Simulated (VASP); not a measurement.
Crystal: CuF.

```xyz
2
Lattice="2.4710 0.0000 0.0000 0.0000 2.4710 0.0000 0.0000 0.0000 3.4165" Properties=species:S:1:pos:R:3 pbc="T T T"
Cu    0.0000    0.0000    0.0000
F     1.2355    1.2355    1.7083
```

The cell was built by a generator and needn't be a form met in nature.

* Program: VASP 6.6.1
* Task: relaxation of cell and atoms
* Functional: SCAN
* Potentials or basis: VASP PAW PBE potentials, release 64 (Cu, F)
* Cutoff: 600 eV
* k mesh: 11 × 11 × 8
* Occupations: gaussian, width 0.05 eV
* Spin: no spin polarisation

At the start: pressure -3.3 GPa; volume 10.43 Å³/atom.

Where does the relaxation end?

Over 10 steps the energy falls by 125.0 meV/atom and the volume is 10.17 Å³/atom (-2.5 %); space group Pm-3m (No. 221, to 0.05 Å).

Step by step:
```
step  energy change (eV)  largest force (eV/Å)  pressure (GPa)  volume (Å³)
   1              0.0000                0.0000           -3.31        20.86
   2             -0.1375                0.0000            0.58        20.17
   3             -0.1900                0.0000            5.48        19.54
   4             -0.1240                0.0000           19.58        18.11
   5             -0.1910                0.0000            9.94        19.07
   6             -0.2470                0.0000           -1.54        20.68
   7             -0.2472                0.0000           -0.57        20.52
   8             -0.2473                0.0000           -0.76        20.55
   9             -0.2482                0.0000           -0.79        20.50
  10             -0.2500                0.0000           -0.01        20.34
```

Final structure:
```
Cu F
1.0
     2.71873    0.00000    0.00000
     0.00000    2.71873    0.00000
     0.00000    0.00000    2.75145
Cu F
1 1
Direct
  0.00000 0.00000 0.00000
  0.50000 0.50000 0.50000
```

Caveat: the PAW data sets were made with another functional, which shifts forces and pressure a little; the run has no spin polarisation.

Cost: the SCAN cell relaxation behind this (2 atoms in its input) needed 9.7 min of wall time on one MPI rank of Intel Xeon Platinum 8559C (Emerald Rapids). The command was `mpirun -np 1 vasp_std > vasp.out`. The host was shared, so the time is rough.
